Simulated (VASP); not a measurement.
A cell of ferromagnetic MnAs (NiAs type), near zero stress for the level below in a state of reduced moment (about 2.5 μB per Mn). Its volume and moment are well below those of real MnAs:

```yaml
crystal:
  lattice:
    - [1.78587, -3.09322, 0.00000]
    - [1.78587, 3.09322, 0.00000]
    - [0.00000, 0.00000, 5.30428]
  atoms:
    - { symbol: Mn, position: [0.00000, 0.00000, 0.50000], spin: 2.4 }
    - { symbol: Mn, position: [0.00000, 0.00000, 0.00000], spin: 2.4 }
    - { symbol: As, position: [0.33333, 0.66667, 0.25000], spin: -0.1 }
    - { symbol: As, position: [0.66667, 0.33333, 0.75000], spin: -0.1 }
```

Level of theory: PBEsol GGA, VASP's PBE PAW potentials (set 64) (plane waves; VASP).

| run | ΔE (meV/atom) | σxx | σyy | σzz | largest shear component, with its sign (GPa) | largest force (eV/Å) | moment (μB) |
|---|---|---|---|---|---|---|---|
| as it is | 0.0 | 1.02 | 1.02 | 1.66 | 0.00 | 0.000 | 4.86 |
| after one change | 1.0 | -2.09 | -2.09 | -1.96 | 0.00 | 0.000 | 5.08 |
Stress is in GPa, positive when the cell is compressed.

**Question.** What was changed between the two runs?
A) isotropic strain of +1.0 %
B) isotropic strain of +0.5 %
C) atom 3 (As) moved by -0.025 Å along x
D) uniaxial strain of -1.0 % along x with the ions relaxed

**Answer.** A, isotropic strain of +1.0 %

The compound is MnAs in the NiAs type structure. The spin order is the one that the start imposed; others were not tried in this run.
